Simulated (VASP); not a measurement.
Computed with PBE GGA, VASP's PBE PAW potentials (set 64) (plane waves; VASP).

A VASP calculation is set up with these files.

INCAR:
```
SYSTEM = CdI2
PREC = Accurate; ENCUT = 480; LREAL = .FALSE.
LASPH = .TRUE.
EDIFF = 1E-6; NELM = 100; ALGO = Normal
LMAXMIX = 4
ISMEAR = 0; SIGMA = 0.05
GGA = PE
IBRION = 2; NSW = 60; ISIF = 3
EDIFFG = -0.02
LWAVE = .FALSE.; LCHARG = .FALSE.
```

**KPOINTS**
```
Automatic mesh
0
Gamma
5 5 3
0 0 0
```

File POSCAR:
```
CdI2
1
    4.3589496544     0.0000000000     0.0000000000
   -2.1794748272     3.7749614465     0.0000000000
   -0.0000000000     0.0000000000     7.3752385019
Cd I
1 2
Direct
  0.0000000000   0.0000000000   0.0000000000
  0.3333330000   0.6666670000   0.2318960710
  0.6666670000   0.3333330000   0.7681039290
```

POTCAR, in this order: Cd I (PBE.64 set). Program: vasp_std.

**Question.** What will the output report for the number of irreducible k-points (NKPTS), largest plane-wave count, number of space-group operations, FFT grid (NGX, NGY, NGZ)?

**Answer.** 
```json
{
  "number of irreducible k-points (NKPTS)": "12",
  "largest_plane_wave_count": "2937",
  "number_of_space_group_operations": "12",
  "FFT grid (NGX, NGY, NGZ)": "32 × 32 × 54"
}
```

The compound is CdI2 in the 1T layered structure. This run relaxes it. Symmetry was kept, so distortions that lower it aren't found. The start is the result of an earlier pass.
